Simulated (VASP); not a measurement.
Method: PBE GGA with D3 dispersion (Becke-Johnson damping), VASP's PBE PAW potentials (set 64) (plane waves; VASP).

A VASP calculation is set up with these files.

**POSCAR**
```
TlCl
7.832860
  0.4999999989   0.0000000000   0.0000000000
  0.0000000000   0.4999999989   0.0000000000
  0.0000000000   0.0000000000   0.4999999989
Tl Cl
1 1
Cart
  0.0000000000   0.0000000000   0.0000000000
  0.2499999995   0.2499999995   0.2499999995
```

**INCAR**
```
ALGO  =  Normal
EDIFF  =  1E-7
ENCUT  =  520
GGA  =  PE
ISIF  =  2
ISMEAR  =  -5
IVDW  =  12
LASPH  =  T
LCHARG  =  T
LMAXMIX  =  4
LORBIT  =  11
LREAL  =  F
LWAVE  =  F
NEDOS  =  601
NELM  =  100
PREC  =  Accurate
SYSTEM  =  TlCl
```

File KPOINTS:
```
Regular mesh
0
G
8 8 8
```

POTCAR, in this order: Tl_d Cl (PBE.64 set). Program: vasp_std.

The resulting files:

### OSZICAR
```
       N       E                     dE             d eps       ncg     rms          rms(c)
DAV:   1     0.101835403108E+03    0.10184E+03   -0.10058E+04  1020   0.125E+03
DAV:   2    -0.208545449825E+01   -0.10392E+03   -0.10169E+03  1214   0.259E+02
DAV:   3    -0.644547130405E+01   -0.43600E+01   -0.43522E+01  1058   0.477E+01
DAV:   4    -0.647877134354E+01   -0.33300E-01   -0.33298E-01  1208   0.502E+00
DAV:   5    -0.647924580348E+01   -0.47446E-03   -0.47446E-03  1160   0.575E-01    0.298E+00
DAV:   6    -0.604892013082E+01    0.43033E+00   -0.85187E-01  1136   0.529E+00    0.196E+00
DAV:   7    -0.601644922907E+01    0.32471E-01   -0.17555E-01  1012   0.212E+00    0.123E+00
DAV:   8    -0.601528590827E+01    0.11633E-02   -0.26498E-02  1076   0.122E+00    0.215E-01
DAV:   9    -0.601475886393E+01    0.52704E-03   -0.29860E-03  1206   0.297E-01    0.114E-01
DAV:  10    -0.601501783742E+01   -0.25897E-03   -0.59993E-04  1028   0.144E-01    0.366E-02
DAV:  11    -0.601501363325E+01    0.42042E-05   -0.22719E-05  1198   0.361E-02    0.110E-02
DAV:  12    -0.601501419346E+01   -0.56021E-06   -0.34102E-06  1062   0.143E-02    0.259E-03
DAV:  13    -0.601501442829E+01   -0.23482E-06   -0.87339E-07  1052   0.505E-03    0.193E-03
DAV:  14    -0.601501429754E+01    0.13075E-06   -0.13466E-07   684   0.223E-03    0.198E-04
DAV:  15    -0.601501430182E+01   -0.42771E-08   -0.13157E-08   556   0.818E-04
   1 F= -.65500252E+01 E0= -.65500252E+01  d E =0.000000E+00
```

OUTCAR:
```
------------------------ aborting loop because EDIFF is reached ----------------------------------------
 Edisp (eV)   -0.53501
  FORCE on cell =-STRESS in cart. coord.  units (eV):
  Direction    XX          YY          ZZ          XY          YZ          ZX
  --------------------------------------------------------------------------------------
  Total       0.00605     0.00605     0.00605     0.00000     0.00000     0.00000
  in kB       0.16129     0.16129     0.16129     0.00000     0.00000     0.00000
  external pressure =        0.16 kB  Pullay stress =        0.00 kB
  volume of cell :       60.07
      direct lattice vectors                 reciprocal lattice vectors
     3.916429991  0.000000000  0.000000000     0.255334578  0.000000000  0.000000000
     0.000000000  3.916429991  0.000000000     0.000000000  0.255334578  0.000000000
     0.000000000  0.000000000  3.916429991     0.000000000  0.000000000  0.255334578
  FREE ENERGIE OF THE ION-ELECTRON SYSTEM (eV)
  ---------------------------------------------------
  free  energy   TOTEN  =        -6.5500252087 eV

  energy  without entropy=       -6.5500252087  energy(sigma->0) =       -6.55002521

 total charge

# of ion       s       p       d       tot
------------------------------------------
    1        1.315   0.106   9.668  11.089
    2        1.601   3.495   0.000   5.097
--------------------------------------------------
tot          2.916   3.602   9.668  16.186
```
(Selected blocks of OUTCAR.)

File OUTCAR:
```
 val. band max:        2.0269929845   @ k =   0.5000   0.0000   0.0000

 cond. band min:       4.2596993196   @ k =   0.5000   0.0000   0.0000


 Fermi energy:         2.0339447074

 k-point     1 :       0.0000    0.0000    0.0000
  band No.  band energies     occupation
      1     -11.3744      2.00000
      2      -7.7935      2.00000
      3      -7.7935      2.00000
      4      -7.5893      2.00000
      5      -7.5893      2.00000
      6      -7.5893      2.00000
      7      -2.3824      2.00000
      8       0.7865      2.00000
      9       0.7865      2.00000
     10       0.7865      2.00000
     11       9.6094      0.00000
     12       9.6094      0.00000
     13       9.6094      0.00000
     14      10.0185      0.00000

 k-point     2 :       0.1250    0.0000    0.0000
  band No.  band energies     occupation
      1     -11.3460      2.00000
      2      -7.7919      2.00000
      3      -7.7718      2.00000
      4      -7.5987      2.00000
      5      -7.5987      2.00000
      6      -7.5884      2.00000
      7      -2.4833      2.00000
      8       0.8381      2.00000
      9       0.8381      2.00000
     10       0.8802      2.00000
     11       8.1859      0.00000
     12       9.4608      0.00000
     13       9.4608      0.00000
     14      10.1179      0.00000

 k-point     3 :       0.2500    0.0000    0.0000
  band No.  band energies     occupation
      1     -11.2754      2.00000
      2      -7.7880      2.00000
      3      -7.7201      2.00000
      4      -7.6214      2.00000
      5      -7.6214      2.00000
      6      -7.5863      2.00000
      7      -2.7230      2.00000
      8       0.9670      2.00000
      9       0.9670      2.00000
     10       1.1820      2.00000
     11       6.4379      0.00000
     12       9.0957      0.00000
     13       9.0957      0.00000
     14      10.4034      0.00000

 k-point     4 :       0.3750    0.0000    0.0000
  band No.  band energies     occupation
...
```

Unless said otherwise, spin-orbit coupling is left out, though it shifts the bands of the heavy elements here.

The compound is TlCl in the CsCl type structure. It was relaxed first, which changed the volume by +6 %.
